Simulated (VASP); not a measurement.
Method: r2SCAN meta-GGA, VASP's PBE PAW potentials (set 64) (plane waves; VASP 6.6.1).

VASP input:

INCAR:
```
ALGO  =  Normal
EDIFF  =  1E-6
EDIFFG  =  -0.01
ENCUT  =  400
IBRION  =  2
ISIF  =  3
ISMEAR  =  0
LASPH  =  T
LCHARG  =  F
LMAXMIX  =  6
LMIXTAU  =  T
LREAL  =  F
LWAVE  =  F
METAGGA  =  R2SCAN
NELM  =  100
NSW  =  60
PREC  =  Accurate
SIGMA  =  0.05
SYSTEM  =  EuS
```

File POSCAR:
```
EuS
1
    0.0000000000     2.9850000000     2.9850000000
    2.9850000000     0.0000000000     2.9850000000
    2.9850000000     2.9850000000     0.0000000000
Eu S
1 1
Direct
  0.0000000000   0.0000000000   0.0000000000
  0.5000000000   0.5000000000   0.5000000000
```

### KPOINTS
```
Automatic mesh
0
Gamma
7 7 7
0 0 0
```

POTCAR, in this order: Eu_2 S (PBE.64 set). Program: vasp_std.

Output

**OUTCAR**
```
 ion  position               nearest neighbor table
   1  0.000  0.000  0.000-   2 2.98   2 2.98   2 2.98   2 2.98   2 2.98   2 2.98
   2  0.500  0.500  0.500-   1 2.98   1 2.98   1 2.98   1 2.98   1 2.98   1 2.98
  LATTYP: Found a face centered cubic cell.
 ALAT       =     5.9700000000
 Subroutine PRICEL returns:
 Original cell was already a primitive cell.
 Subroutine GETGRP returns: Found 48 space group operations
The static configuration has the point symmetry O_h .
The dynamic configuration has the point symmetry O_h .
 Subroutine INISYM returns: Found 48 space group operations
 Subroutine IBZKPT returns following result:
 Found     20 irreducible k-points:

 Following reciprocal coordinates:
            Coordinates               Weight
  0.000000  0.000000  0.000000      1.000000
  0.142857  0.000000  0.000000      8.000000
  0.285714  0.000000  0.000000      8.000000
  0.428571  0.000000  0.000000      8.000000
  0.142857  0.142857  0.000000      6.000000
  0.285714  0.142857  0.000000     24.000000
  0.428571  0.142857  0.000000     24.000000
 -0.428571  0.142857  0.000000     24.000000
 -0.285714  0.142857  0.000000     24.000000
 -0.142857  0.142857  0.000000     12.000000
  0.285714  0.285714  0.000000      6.000000
  0.428571  0.285714  0.000000     24.000000
 -0.428571  0.285714  0.000000     24.000000
 -0.285714  0.285714  0.000000     12.000000
  0.428571  0.428571  0.000000      6.000000
 -0.428571  0.428571  0.000000     12.000000
  0.428571  0.285714  0.142857     24.000000
 -0.428571  0.285714  0.142857     48.000000
 -0.428571  0.428571  0.142857     24.000000
 -0.285714  0.428571  0.142857     24.000000
   k-points           NKPTS =     20   k-points in BZ     NKDIM =     20   number of bands    NBANDS=     11
   number of dos      NEDOS =    301   number of ions     NIONS =      2
   total plane-waves  NPLWV =  21952
   dimension x,y,z NGX =    28 NGY =   28 NGZ =   28
...
```

File OSZICAR:
```
       N       E                     dE             d eps       ncg     rms          rms(c)
DAV:   1     0.336323599727E+02    0.33632E+02   -0.52641E+03   448   0.939E+02
DAV:   2    -0.363406384552E+02   -0.69973E+02   -0.66753E+02   644   0.282E+02
DAV:   3    -0.420074190480E+02   -0.56668E+01   -0.54825E+01   704   0.618E+01
DAV:   4    -0.421638908081E+02   -0.15647E+00   -0.15585E+00   688   0.809E+00
DAV:   5    -0.421694612581E+02   -0.55705E-02   -0.55691E-02   724   0.149E+00    0.138E+01
DAV:   6    -0.404734297533E+02    0.16960E+01   -0.16390E+00   698   0.130E+01    0.883E+00
DAV:   7    -0.402583333345E+02    0.21510E+00   -0.30642E-01   583   0.538E+00    0.259E+00
DAV:   8    -0.406517153750E+02   -0.39338E+00   -0.44396E-01   650   0.716E+00    0.140E+00
DAV:   9    -0.402582179102E+02    0.39350E+00   -0.37150E-01   652   0.539E+00    0.136E+00
DAV:  10    -0.404727381610E+02   -0.21452E+00   -0.10014E-01   668   0.282E+00    0.332E-01
DAV:  11    -0.404747049922E+02   -0.19668E-02   -0.12459E-03   579   0.324E-01    0.245E-01
DAV:  12    -0.404760174033E+02   -0.13124E-02   -0.47867E-04   554   0.265E-01    0.163E-01
DAV:  13    -0.404763092506E+02   -0.29185E-03   -0.59469E-04   518   0.208E-01    0.555E-02
DAV:  14    -0.404763105215E+02   -0.12709E-05   -0.26349E-05   783   0.557E-02    0.407E-02
DAV:  15    -0.404763204677E+02   -0.99462E-05   -0.97417E-05   677   0.107E-01    0.510E-02
DAV:  16    -0.404763317662E+02   -0.11298E-04   -0.87008E-06   580   0.224E-02    0.427E-02
DAV:  17    -0.404763192350E+02    0.12531E-04   -0.33254E-05   569   0.595E-02    0.102E-01
DAV:  18    -0.404763231553E+02   -0.39203E-05   -0.34425E-06   601   0.148E-02    0.119E-01
DAV:  19    -0.404763259553E+02   -0.28000E-05   -0.11041E-07   304   0.473E-03    0.119E-01
DAV:  20    -0.404763297622E+02   -0.38070E-05   -0.13612E-07   298   0.410E-03    0.126E-01
DAV:  21    -0.404763309061E+02   -0.11439E-05   -0.77175E-06   635   0.173E-02    0.157E-01
DAV:  22    -0.404763333056E+02   -0.23995E-05   -0.15909E-07   286   0.391E-03    0.162E-01
DAV:  23    -0.404763328343E+02    0.47129E-06   -0.72344E-08   283   0.361E-03
   1 F= -.40476333E+02 E0= -.40476333E+02  d E =-.404763E+02
       N       E                     dE             d eps       ncg     rms          rms(c)
DAV:   1    -0.408210497180E+02   -0.34472E+00   -0.68681E+00   576   0.264E+01    0.522E+00
DAV:   2    -0.405627066668E+02    0.25834E+00   -0.44404E-01   698   0.471E+00    0.204E+00
DAV:   3    -0.405092754006E+02    0.53431E-01   -0.11006E-01   681   0.314E+00    0.117E+00
DAV:   4    -0.405072207098E+02    0.20547E-02   -0.57994E-03   719   0.101E+00    0.950E-01
DAV:   5    -0.405047187830E+02    0.25019E-02   -0.12427E-02   730   0.131E+00    0.215E-01
DAV:   6    -0.405051502209E+02   -0.43144E-03   -0.47936E-03   494   0.760E-01    0.131E-01
DAV:   7    -0.405049503899E+02    0.19983E-03   -0.15253E-03   598   0.331E-01    0.642E-02
DAV:   8    -0.405053554448E+02   -0.40505E-03   -0.98626E-04   470   0.315E-01    0.372E-02
DAV:   9    -0.405053526591E+02    0.27857E-05   -0.10150E-04   561   0.114E-01    0.157E-02
DAV:  10    -0.405053411056E+02    0.11553E-04   -0.11712E-05   585   0.256E-02    0.440E-03
DAV:  11    -0.405053401813E+02    0.92433E-06   -0.30149E-07   337   0.787E-03
   2 F= -.40505340E+02 E0= -.40505340E+02  d E =-.290073E-01
       N       E                     dE             d eps       ncg     rms          rms(c)
DAV:   1    -0.405352228415E+02   -0.29882E-01   -0.54616E-01   599   0.737E+00    0.138E+00
DAV:   2    -0.405152979516E+02    0.19925E-01   -0.34957E-02   695   0.129E+00    0.575E-01
DAV:   3    -0.405112395841E+02    0.40584E-02   -0.84812E-03   684   0.886E-01    0.289E-01
DAV:   4    -0.405108179467E+02    0.42164E-03   -0.58008E-04   727   0.315E-01    0.229E-01
DAV:   5    -0.405105617624E+02    0.25618E-03   -0.10654E-03   724   0.366E-01    0.633E-02
DAV:   6    -0.405107404911E+02   -0.17873E-03   -0.39829E-04   473   0.227E-01    0.362E-02
DAV:   7    -0.405108120493E+02   -0.71558E-04   -0.49925E-05   624   0.617E-02    0.192E-02
DAV:   8    -0.405107288100E+02    0.83239E-04   -0.23309E-05   504   0.530E-02    0.973E-03
DAV:   9    -0.405107752924E+02   -0.46482E-04   -0.10065E-05   549   0.306E-02    0.904E-04
DAV:  10    -0.405107697733E+02    0.55190E-05   -0.36726E-07   295   0.710E-03    0.213E-03
DAV:  11    -0.405107678611E+02    0.19122E-05   -0.13666E-07   253   0.659E-03    0.150E-03
DAV:  12    -0.405107675882E+02    0.27288E-06   -0.67032E-08   247   0.345E-03
   3 F= -.40510768E+02 E0= -.40510768E+02  d E =-.344348E-01
```

**OUTCAR**
```
------------------------ aborting loop because EDIFF is reached ----------------------------------------
  FORCE on cell =-STRESS in cart. coord.  units (eV):
  Direction    XX          YY          ZZ          XY          YZ          ZX
  --------------------------------------------------------------------------------------
  Total       -0.0041688     -0.0041688     -0.0041688      0.0000000      0.0000000     -0.0000000
  in kB       -0.1333307     -0.1333307     -0.1333307      0.0000000      0.0000000     -0.0000000
  external PRESSURE =      -0.1333307 kB  Pullay stress =       0.0000000 kB
  volume of cell :       50.09
      direct lattice vectors                 reciprocal lattice vectors
    -0.000000000  2.925854670  2.925854670    -0.170890238  0.170890238  0.170890238
     2.925854670  0.000000000  2.925854670     0.170890238 -0.170890238  0.170890238
     2.925854670  2.925854670  0.000000000     0.170890238  0.170890238 -0.170890238
 POSITION                                       TOTAL-FORCE (eV/Angst)
 -----------------------------------------------------------------------------------
      0.00000      0.00000      0.00000         0.000000     -0.000000      0.000000
      2.92585      2.92585      2.92585        -0.000000      0.000000     -0.000000
 -----------------------------------------------------------------------------------
    total drift:                                0.000000      0.000000      0.000000
  FREE ENERGIE OF THE ION-ELECTRON SYSTEM (eV)
  ---------------------------------------------------
  free  energy   TOTEN  =       -40.5107675882 eV

  energy  without entropy=      -40.5107675882  energy(sigma->0) =      -40.51076759

 reached required accuracy - stopping structural energy minimisation
```
(Selected blocks of OUTCAR.)

CONTCAR:
```
EuS
   1.00000000000000
    -0.0000000000000000    2.9258546700513501    2.9258546700513501
     2.9258546700513501    0.0000000000000000    2.9258546700513501
     2.9258546700513501    2.9258546700513501    0.0000000000000000
  Eu              S
     1     1
Direct
     0.0000000000000000    0.0000000000000000    0.0000000000000000
     0.5000000000000000    0.5000000000000000    0.5000000000000000
```

The 4f electrons are frozen in the core of the lanthanide potential, so 4f levels, which can set the real gap, and their magnetism are missing. Energy and stress use the plane-wave basis of the starting cell.

The compound is EuS in the rock salt structure. This run relaxes it. Symmetry was kept, so distortions that lower it aren't found.
